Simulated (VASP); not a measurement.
# H21C12N7 in VASP: a series of runs, part 2 of 2

VASP 6.6.1.

## Step 3: Single point, r2SCAN+D3(BJ)

POSCAR reads:

```
H21C12N7
1.0
    7.6562770000      0.0000000000      0.0000000000
    0.0000000000      7.6562770000      0.0000000000
    0.0000000000      0.0000000000      7.6562770000
N H C
7 21 12
Direct
    0.3908818868      0.9657043495      0.0277680653
    0.8963886756      0.2684202779      0.5937611714
    0.4002206294      0.9376881218      0.4259511509
    0.4157895541      0.5171312375      0.9799410340
    0.2926226415      0.4675248819      0.3922271882
    0.9610806924      0.9206824675      0.9209175687
    0.7148774790      0.5749400133      0.3026405654
    0.3440706234      0.8666091888     -0.0433369900
    0.4677599831      0.9108474001      0.1236371150
    0.2882340856      1.0240094500      0.0931000798
    0.7604348693      0.4540065622      0.9238432727
    0.6842620767      0.2334293809      0.9495999165
    0.9049698698      0.2820822705      0.9969466883
    0.6622539911      0.8100804085      0.7232105108
    0.4634759166      0.6985379447      0.7507565361
    0.6162917042      0.6295096167      0.5830901886
    0.2980952753      0.3328249487      0.6283471719
    0.4086842730      0.1842801665      0.7728560500
    0.1816026249      0.2193886141      0.7888429324
    0.1446917346      0.8037326758      0.2036890776
    0.1148861255      0.6327879725      0.0624454941
   -0.0364406878      0.6626850100      0.2281787872
    1.0539587322      0.9578284589      0.5240014174
    1.1254425617      0.7501165384      0.5831032498
    0.8944948047      0.7941849544      0.5269532437
    0.5756453169      0.2175861715      0.4297519539
    0.4849093104      0.2509966659      0.2187877999
    0.7027567054      0.1757512169      0.2446750555
    0.7953735216      0.3136642000      0.9141518783
    0.8506876123      0.2851124639      0.7324055804
    0.5580910931      0.7386749461      0.6530981050
    0.4683869196      0.8532084197      0.5299311924
    0.3042862739      0.2821345152      0.7618846601
    0.3570273124      0.4107871228      0.8883299285
    0.1012763775      0.6707568182      0.1955650246
    0.2006066395      0.5572943612      0.3125148163
    1.0161466206      0.8375480668      0.5872567045
    0.9868373362      0.8877682978      0.7733784971
    0.5996256405      0.2596954107      0.2986960895
    0.6626850100      0.4335658180      0.3016609770
```

INCAR.step1 reads:

```
ALGO = Normal
EDIFF = 1E-4
ENCUT = 520
GGA = PE
ISMEAR = -1
LASPH = T
LCHARG = F
LREAL = Auto
LWAVE = T
NBANDS = 78
NELM = 100
PREC = Accurate
SIGMA = 0.05
```

INCAR.step2 reads:

```
ALGO = Normal
EDIFF = 1E-6
ENCUT = 520
ISIF = 2
ISMEAR = -1
ISTART = 1
IVDW = 12
LASPH = T
LCHARG = F
LMIXTAU = T
LREAL = Auto
LWAVE = F
METAGGA = R2SCAN
NBANDS = 78
NELM = 100
PREC = Accurate
SIGMA = 0.05
VDW_A1 = 0.49484001
VDW_A2 = 5.73083694
VDW_S6 = 1.0
VDW_S8 = 0.78981345
```

KPOINTS reads:

```
k-points
0
Gamma
  1 1 1
```

Potentials or basis: VASP PAW PBE potentials, release 64 (N, H, C).

Run with:

```console
$ cat potpaw_PBE.64/N/POTCAR potpaw_PBE.64/H/POTCAR potpaw_PBE.64/C/POTCAR > POTCAR
$ cp INCAR.step1 INCAR
$ mpirun -np 1 vasp_gam > vasp.out
$ cp INCAR.step2 INCAR
$ mpirun -np 1 vasp_gam > vasp.out
```

Wall time 2.8 min (1 thread of Intel Xeon Platinum 8488C (Sapphire Rapids), shared host); peak memory 0.54 GiB.

The run converged. Its results:

- Free energy: -256.5947 eV
- Pressure: 1.1 GPa
- Largest force: 5.248 eV/Å
- Band gap on the k mesh: 5.23 eV, direct
- Dispersion energy per atom: -0.027 eV

Forces on the atoms (eV/Å):
```
N    0.433  0.756  0.937
N    1.388 -0.587 -4.311
N   -0.590  0.598 -0.354
N   -0.353 -0.414 -0.281
N   -0.276  0.055  0.350
N    0.330 -0.186 -1.672
N    0.177  0.586  0.059
H   -0.358 -0.407 -0.159
H   -0.456  0.196 -0.464
H    0.538 -0.484 -0.442
H    0.093 -0.605  0.289
H   -0.126 -0.156 -0.108
H    0.218 -0.005  0.382
H   -0.398 -0.088 -0.210
H    0.098 -0.319  0.062
H   -0.186 -0.109 -0.024
H    0.115  0.283  0.103
H   -0.318 -0.245 -0.227
H   -0.340 -0.156  0.363
H    0.249  0.466  0.291
H    0.283 -0.475 -0.698
H   -0.294  0.077  0.118
H    0.198  0.314 -0.390
H    0.120 -0.648 -0.250
H    0.236 -0.400  0.078
H   -0.354 -0.250  0.480
H   -0.484 -0.103 -0.149
H   -0.175 -0.038  0.109
C    0.183  0.856 -1.229
C   -1.788  0.492  4.910
C   -0.061  1.037  0.056
C    1.111 -1.013  0.663
C    0.865 -0.290  0.097
C   -0.027  0.584 -0.087
C   -0.167 -0.646  1.223
C    0.092  0.513 -1.147
C   -0.552  1.301  1.639
C   -0.362 -0.329  0.472
C    0.892 -0.569 -0.371
C    0.045  0.406 -0.106
```

Stress tensor (GPa, compression positive):
```
 0.90  0.64 -1.02
 0.64  1.23 -0.37
-1.02 -0.37  1.24
```

Levels at points of the mesh, in eV from the valence-band top:
| k point | band 48 | band 49 | band 50 | band 51 | band 52 | band 53 | band 54 | band 55 | band 56 | band 57 |
| --- | --- | --- | --- | --- | --- | --- | --- | --- | --- | --- |
| (0.00, 0.00, 0.00) | -1.84 | -1.75 | -1.64 | -1.61 | 0.00 | 5.23 | 5.62 | 5.70 | 5.90 | 6.01 |

Caveat: the standard files for N, O and F lose accuracy on very short bonds; the PAW data sets were made with another functional, which shifts forces and pressure a little.

## Step 4: Single point, r2SCAN+D3(BJ)

POSCAR reads:

```
H21C12N7
1.0
    7.6562770000      0.0000000000      0.0000000000
    0.0000000000      7.6562770000      0.0000000000
    0.0000000000      0.0000000000      7.6562770000
N H C
7 21 12
Direct
    0.3898108702      0.9644243540      0.0280423501
    0.8978645888      0.2689949697      0.5921024017
    0.4010957284      0.9379754677      0.4262123745
    0.4131903796      0.5169875646      0.9797320551
    0.2946993689      0.4701371176      0.3909341316
    0.9583639672      0.9192065543      0.9234644985
    0.7116121844      0.5725236953      0.2993752708
    0.3464608190      0.8619463481     -0.0443296396
    0.4646775450      0.9187885966      0.1235979315
    0.2899842835      1.0192159975      0.0819458335
    0.7615842530      0.4477894413      0.9383673031
    0.6753151695      0.2311697970      0.9383019972
    0.9041731379      0.2801230938      1.0033466657
    0.6646050032      0.8031449228      0.7233803061
    0.4559396166      0.6975191728      0.7506389855
    0.6245594301      0.6356091871      0.5783751032
    0.2934585569      0.3420853242      0.6426622234
    0.4109569181      0.1963617565      0.7770748106
    0.1793299798      0.2107421140      0.7859955955
    0.1468729514      0.8027792098      0.2162147477
    0.1209203899      0.6392532559      0.0560193943
   -0.0339068192      0.6534507568      0.2181478021
    1.0614558486      0.9557125480      0.5246414151
    1.1290996917      0.7462896131      0.5880142529
    0.9008164151      0.7811890818      0.5299442536
    0.5577645636      0.2196237153      0.4364523384
    0.4877697084      0.2462815805      0.2126490460
    0.7085819910      0.1776320266      0.2575272551
    0.7928265918      0.3144870542      0.9126237204
    0.8498125133      0.2843679768      0.7342472066
    0.5579474201      0.7437818668      0.6505903587
    0.4705681364      0.8493684332      0.5299964983
    0.3046911704      0.2834798166      0.7623679237
    0.3549897685      0.4081357036      0.8886042132
    0.1031571872      0.6688890697      0.1936580926
    0.2035454046      0.5582608884      0.3113915549
    1.0194902823      0.8371301091      0.5904175097
    0.9855704019      0.8905242065      0.7750895115
    0.5997170688      0.2605835708      0.2968022186
    0.6637168431      0.4330564320      0.3032675019
```

INCAR.step1 reads:

```
PREC     = Accurate       # precision mode
ENCUT    = 520            # plane-wave cutoff, eV
ISMEAR   = -1             # smearing method
SIGMA    = 0.05           # smearing width, eV
LREAL    = Auto         
LASPH    = True           # aspherical terms in the spheres
NELM     = 100            # most SCF steps
NBANDS   = 78             # bands
GGA      = PE             # functional
ALGO     = Normal         # electronic algorithm
EDIFF    = 1E-4           # SCF threshold, eV
LWAVE    = True           # write WAVECAR
LCHARG   = False          # write CHGCAR
```

INCAR.step2 reads:

```
PREC     = Accurate       # precision mode
ENCUT    = 520            # plane-wave cutoff, eV
EDIFF    = 1E-7           # SCF threshold, eV
ISMEAR   = -1             # smearing method
SIGMA    = 0.05           # smearing width, eV
LREAL    = Auto         
LASPH    = True           # aspherical terms in the spheres
NELM     = 100            # most SCF steps
ALGO     = Normal         # electronic algorithm
ISIF     = 2              # what is computed and relaxed
LWAVE    = False          # write WAVECAR
LCHARG   = False          # write CHGCAR
METAGGA  = R2SCAN         # meta-GGA
LMIXTAU  = True         
IVDW     = 12             # dispersion correction
VDW_S6   = 1.0          
VDW_S8   = 0.78981345   
VDW_A1   = 0.49484001   
VDW_A2   = 5.73083694   
NBANDS   = 78             # bands
ISTART   = 1
```

KPOINTS reads:

```
regular mesh
0
Gamma
  1 1 1
```

Run with:

```console
$ cat potpaw_PBE.64/N/POTCAR potpaw_PBE.64/H/POTCAR potpaw_PBE.64/C/POTCAR > POTCAR
$ cp INCAR.step1 INCAR
$ mpirun -np 1 vasp_gam > vasp.out
$ cp INCAR.step2 INCAR
$ mpirun -np 1 vasp_gam > vasp.out
```

Run time: 2.9 min. Hardware: 1 thread of Intel Xeon Platinum 8488C (Sapphire Rapids), shared host; peak memory 0.53 GiB.

Results (log left out):

```yaml
Free_energy: -256.0623 eV
Pressure: 1.1 GPa
Largest_force: 4.026 eV/Å
Band_gap_on_the_k_mesh: 5.20 eV, direct
Dispersion_energy_per_atom: -0.027 eV
```

Forces on the atoms (eV/Å):
```
N    1.593 -0.540 -2.072
N    0.139 -0.232 -0.489
N    0.439 -0.932  1.218
N   -0.660 -1.207 -0.933
N    0.672 -0.801  1.273
N    0.337 -0.073 -1.838
N    1.427  3.764  0.095
H    0.093  0.122  0.293
H    0.470 -0.507  0.632
H   -2.010  1.016  1.045
H   -0.323  0.840 -0.130
H    0.848  0.405  0.093
H   -0.992 -0.048 -0.628
H   -0.243  0.644  0.109
H    1.407  0.081 -1.058
H   -0.826  0.206  0.403
H    0.065  1.055 -2.609
H    0.718 -1.453 -0.631
H    0.978  0.591  0.233
H   -0.241 -0.001 -0.060
H    0.449 -0.239  0.112
H   -0.715  0.175  0.374
H   -0.091  0.039 -0.379
H   -0.188 -0.141  0.007
H    0.506  0.194  0.188
H    0.508  0.434 -1.853
H   -0.158  0.059 -0.226
H   -0.146 -0.357 -0.012
C    0.571 -1.573  0.408
C   -0.253  0.611  0.680
C   -0.155 -1.930  1.534
C   -0.662  2.006 -2.030
C   -1.392 -1.490  2.259
C    0.275  2.242  1.546
C    0.524 -0.036  0.630
C   -0.883  0.928 -2.084
C   -0.357  0.640  1.299
C   -0.243 -0.620  0.581
C   -0.117 -1.354  2.308
C   -1.364 -2.516 -0.287
```

Stress tensor (GPa, compression positive):
```
 0.42 -1.01 -0.27
-1.01  3.32 -0.90
-0.27 -0.90 -0.38
```

Levels at points of the mesh, in eV from the valence-band top:
| k point | band 48 | band 49 | band 50 | band 51 | band 52 | band 53 | band 54 | band 55 | band 56 | band 57 |
| --- | --- | --- | --- | --- | --- | --- | --- | --- | --- | --- |
| (0.00, 0.00, 0.00) | -1.81 | -1.78 | -1.73 | -1.60 | 0.00 | 5.20 | 5.49 | 5.60 | 5.75 | 5.87 |

Caveat: the standard files for N, O and F lose accuracy on very short bonds; the PAW data sets were made with another functional, which shifts forces and pressure a little.

## Step 5: Single point, r2SCAN+D3(BJ)

POSCAR reads:

```
H21C12N7
1.0
    7.6562770000      0.0000000000      0.0000000000
    0.0000000000      7.6562770000      0.0000000000
    0.0000000000      0.0000000000      7.6562770000
N H C
7 21 12
Direct
    0.3910778045      0.9640194575      0.0257958274
    0.8980866288      0.2690994592      0.5896469002
    0.4010957284      0.9373485311      0.4295429750
    0.4105912051      0.5151198161      0.9780863467
    0.2960446703      0.4727101697      0.3924492283
    0.9552554068      0.9177828859      0.9245746986
    0.7109199419      0.5740126696      0.2960707926
    0.3468526544      0.8586157476     -0.0423835240
    0.4642726484      0.9160849327      0.1272289391
    0.2800055432      1.0234347582      0.0791246189
    0.7674617833      0.4496833121      0.9478627798
    0.6795339301      0.2290016414      0.9308048808
    0.8935805222      0.2777067758      0.9993760675
    0.6638735772      0.8042812453      0.7246994851
    0.4656179498      0.6965918292      0.7396153509
    0.6248598372      0.6462671087      0.5736338954
    0.2952871219      0.3589342444      0.6355830647
    0.4152801682      0.1938670714      0.7719678899
    0.1874932164      0.2121527212      0.7840756023
    0.1491325353      0.8039285935      0.2236988030
    0.1352223803      0.6465413934      0.0538251163
   -0.0349125299      0.6498719939      0.2163584207
    1.0684566402      0.9497697118      0.5223034642
    1.1298180565      0.7404120828      0.5916321993
    0.9101812800      0.7702046308      0.5357956615
    0.5430446155      0.2269771587      0.4226727951
    0.4948096836      0.2434995495      0.2036237717
    0.7112856549      0.1691161383      0.2765182085
    0.7909457821      0.3129719575      0.9108082166
    0.8511055700      0.2843157320      0.7367680140
    0.5576861966      0.7456626765      0.6501462787
    0.4722007837      0.8468606870      0.5280765051
    0.3047825986      0.2836234896      0.7644577123
    0.3539448743      0.4099512074      0.8894270675
    0.1054428935      0.6682098884      0.1927046265
    0.2045119318      0.5575294624      0.3079695262
    1.0208486448      0.8368558243      0.5940223950
    0.9849957101      0.8912948160      0.7768266483
    0.5996909464      0.2588072506      0.2966063009
    0.6638866384      0.4315543965      0.3053311681
```

INCAR.step1 reads:

```
PREC = Accurate
ENCUT = 520
ISMEAR = -1
SIGMA = 0.05
LREAL = Auto
LASPH = T
NELM = 100
NBANDS = 78
GGA = PE
ALGO = Normal
EDIFF = 1E-4
LWAVE = T
LCHARG = F
```

INCAR.step2 reads:

```
PREC = Accurate
ENCUT = 520
EDIFF = 1E-7
ISMEAR = -1
SIGMA = 0.05
LREAL = Auto
LASPH = T
NELM = 100
ALGO = Normal
ISIF = 2
LWAVE = F
LCHARG = F
METAGGA = R2SCAN
LMIXTAU = T
IVDW = 12
VDW_S6 = 1.0
VDW_S8 = 0.78981345
VDW_A1 = 0.49484001
VDW_A2 = 5.73083694
NBANDS = 78
ISTART = 1
```

KPOINTS reads:

```
Automatic mesh
0
Gamma
  1 1 1
```

Run with:

```console
$ cat potpaw_PBE.64/N/POTCAR potpaw_PBE.64/H/POTCAR potpaw_PBE.64/C/POTCAR > POTCAR
$ cp INCAR.step1 INCAR
$ mpirun -np 1 vasp_gam > vasp.out
$ cp INCAR.step2 INCAR
$ mpirun -np 1 vasp_gam > vasp.out
```

Run time: 3 min. Hardware: 1 thread of Intel Xeon Platinum 8488C (Sapphire Rapids), shared host; peak memory 0.54 GiB.

Results (log left out):

| Property | Result |
| --- | --- |
| Free energy | -256.2614 eV |
| Pressure | 1.0 GPa |
| Largest force | 3.817 eV/Å |
| Band gap on the k mesh | 5.26 eV, direct |
| Dispersion energy per atom | -0.027 eV |

Forces in eV/Å, atoms in the order of the input:
```
N   -0.578  0.467  0.266
N   -0.917  0.114  3.021
N   -0.132 -0.225  0.097
N    0.984  2.020  1.632
N    0.113 -0.294  0.683
N    0.284  0.068 -1.414
N    0.502  1.055  0.244
H    0.092  0.151  0.243
H   -0.464  0.127 -0.276
H    1.102 -0.672 -0.350
H   -0.430 -0.163 -0.636
H   -0.401 -0.080  0.426
H    0.468 -0.672  0.490
H   -0.283  0.707  0.015
H   -0.661 -0.917  0.905
H   -0.239 -0.694  0.155
H    0.197 -1.066  0.842
H   -0.133 -0.422 -0.616
H   -0.759 -0.263  0.428
H   -0.526 -0.603 -0.208
H    0.029 -0.186  0.544
H    0.121  0.248 -0.022
H   -0.306  0.064 -0.278
H   -0.481  0.445  0.282
H   -0.297  0.290 -0.148
H   -0.024 -0.155  0.131
H    0.024  0.048 -0.409
H   -0.523  0.115 -0.133
C    0.235  0.422  0.325
C    1.019  0.387 -3.658
C    1.940 -0.993  0.299
C   -0.661  2.189 -1.300
C    0.929  0.757 -1.591
C   -1.207 -1.275 -0.862
C    0.083  0.671  0.366
C   -0.037  0.193 -1.109
C    0.906 -0.132  1.220
C   -0.146 -0.707  0.213
C    0.524 -1.064  0.859
C   -0.346  0.045 -0.678
```

Stress tensor (GPa, compression positive):
```
 0.96  0.51  0.59
 0.51  2.26 -0.81
 0.59 -0.81 -0.24
```

Levels at points of the mesh, in eV from the valence-band top:
| k point | band 49 | band 50 | band 51 | band 52 | band 53 | band 54 | band 55 | band 56 |
| --- | --- | --- | --- | --- | --- | --- | --- | --- |
| (0.00, 0.00, 0.00) | -1.71 | -1.68 | -1.56 | 0.00 | 5.26 | 5.53 | 5.67 | 5.72 |

Caveat: the standard files for N, O and F lose accuracy on very short bonds; the PAW data sets were made with another functional, which shifts forces and pressure a little. r2SCAN opens gaps a little over a GGA but as a rule still falls short of measured ones.

## Step 6: Single point, r2SCAN+D3(BJ)

POSCAR reads:

```
H21C12N7
1.0
    7.6562770000      0.0000000000      0.0000000000
    0.0000000000      7.6562770000      0.0000000000
    0.0000000000      0.0000000000      7.6562770000
N H C
7 21 12
Direct
    0.3904508680      0.9643459870      0.0246072602
    0.8972115298      0.2702227205      0.5900648579
    0.4017618485      0.9358595568      0.4329258202
    0.4092981484      0.5142839006      0.9787263444
    0.2963842609      0.4741730217      0.3944214662
    0.9520162345      0.9176261517      0.9235689879
    0.7115338173      0.5762853147      0.2937589641
    0.3438616445      0.8541749469     -0.0388700670
    0.4602628667      0.9115004590      0.1313693326
    0.2807892139      1.0210445625      0.0748405524
    0.7695385107      0.4477110742      0.9504488931
    0.6805135185      0.2298767404      0.9307787584
    0.8871674836      0.2689819086      0.9979393379
    0.6615617486      0.8094273496      0.7265411113
    0.4679950843      0.6875534937      0.7412088147
    0.6261790163      0.6508646435      0.5695065630
    0.2957573243      0.3623040284      0.6344075587
    0.4179838321      0.1841887382      0.7636087357
    0.1867617904      0.2158229124      0.7825343832
    0.1458411183      0.8021261509      0.2287796014
    0.1453970383      0.6476777159      0.0540994011
   -0.0336586568      0.6546523852      0.2187355552
    1.0714607113      0.9453680947      0.5199263297
    1.1280809197      0.7384529060      0.5991946216
    0.9141649394      0.7665475008      0.5381074901
    0.5366968828      0.2294065379      0.4136605820
    0.5015231293      0.2465819876      0.1901707579
    0.7050293504      0.1613186148      0.2917867261
    0.7896788478      0.3130633858      0.9086400610
    0.8541227022      0.2846945062      0.7352659785
    0.5586788461      0.7449443117      0.6500548504
    0.4731020051      0.8464688516      0.5254120247
    0.3053834129      0.2836234896      0.7647973029
    0.3528346741      0.4109699793      0.8896229852
    0.1070494184      0.6685886626      0.1928613607
    0.2046164213      0.5563017117      0.3055793305
    1.0219588450      0.8356150124      0.5973529955
    0.9845516300      0.8906286959      0.7791907215
    0.6006835960      0.2556464454      0.2970634422
    0.6651535727      0.4309013376      0.3065589189
```

INCAR.step1 reads:

```
SYSTEM = H21C12N7
PREC = Accurate
ENCUT = 520
ISMEAR = -1
SIGMA = 0.05
LREAL = Auto
LASPH = .TRUE.
NELM = 100
NBANDS = 78
GGA = PE
ALGO = Normal
EDIFF = 1E-4
LWAVE = .TRUE.
LCHARG = .FALSE.
```

INCAR.step2 reads:

```
SYSTEM = H21C12N7
PREC = Accurate
ENCUT = 520
EDIFF = 1E-7
ISMEAR = -1
SIGMA = 0.05
LREAL = Auto
LASPH = .TRUE.
NELM = 100
ALGO = Normal
ISIF = 2
LWAVE = .FALSE.
LCHARG = .TRUE.
METAGGA = R2SCAN
LMIXTAU = .TRUE.
IVDW = 12
VDW_S6 = 1.0
VDW_S8 = 0.78981345
VDW_A1 = 0.49484001
VDW_A2 = 5.73083694
LELF = .TRUE.
LVHAR = .TRUE.
NBANDS = 78
ISTART = 1
```

KPOINTS reads:

```
regular mesh
0
G
  1 1 1
  0 0 0
```

Potentials or basis: VASP PAW PBE potentials, release 64 (N, H, C).

Run with:

```console
$ cat potpaw_PBE.64/N/POTCAR potpaw_PBE.64/H/POTCAR potpaw_PBE.64/C/POTCAR > POTCAR
$ cp INCAR.step1 INCAR
$ mpirun -np 1 vasp_gam > vasp.out
$ cp INCAR.step2 INCAR
$ mpirun -np 1 vasp_gam > vasp.out
```

Run time: 3 min. Hardware: 1 thread of Intel Xeon Platinum 8488C (Sapphire Rapids), shared host; peak memory 0.54 GiB.

The run converged. Its results:

- Free energy: -256.1245 eV
- Pressure: 1.6 GPa
- Largest force: 4.414 eV/Å
- Band gap on the k mesh: 5.35 eV, direct
- Dispersion energy per atom: -0.027 eV

Forces in eV/Å, atoms in the order of the input:
```
N    0.495 -1.227  0.481
N   -0.049 -0.148  0.717
N   -2.230  2.481 -2.891
N    1.385  2.932  2.384
N   -0.507  0.200 -0.051
N   -0.138  0.455  0.834
N   -0.329 -1.362  0.441
H    0.352  0.692  0.339
H   -0.911  0.694 -1.077
H    0.235 -0.092  0.133
H   -0.412  0.115 -0.632
H   -0.958 -0.313  0.185
H    0.750 -0.568  0.608
H   -0.444  0.405 -0.179
H   -0.122 -0.378  0.111
H    0.143 -0.951  0.172
H    0.198 -1.306  1.206
H   -1.315  0.942 -0.243
H   -0.986 -0.441  0.446
H   -0.124 -0.120 -0.191
H   -0.440  0.004  0.864
H    0.145 -0.043 -0.333
H   -0.384 -0.094  0.062
H   -0.103  0.239  0.216
H   -0.532  0.245 -0.151
H   -1.155 -0.416  1.644
H    0.797 -0.099  0.575
H    0.378 -0.247 -0.485
C    0.768  0.229  0.261
C   -0.142  0.690 -1.165
C    1.237 -0.663  0.613
C    1.382 -0.821  2.339
C    2.070  0.216 -2.248
C   -1.327 -2.612 -1.710
C   -0.062  0.385 -0.113
C    0.753 -0.384  0.077
C    0.919  0.118  0.999
C    0.217 -0.945 -2.065
C   -0.099  0.451 -1.286
C    0.547  1.737 -0.888
```

Stress tensor (GPa, compression positive):
```
 1.76 -0.03  0.17
-0.03  1.51 -0.50
 0.17 -0.50  1.60
```

Levels at points of the mesh, in eV from the valence-band top:
```tsv
k point	band 49	band 50	band 51	band 52	band 53	band 54	band 55	band 56
(0.00, 0.00, 0.00)	-1.55	-1.52	-1.44	0.00	5.35	5.76	5.93	5.99
```

Caveat: the standard files for N, O and F lose accuracy on very short bonds; the PAW data sets were made with another functional, which shifts forces and pressure a little. r2SCAN opens gaps a little over a GGA but as a rule still falls short of measured ones.
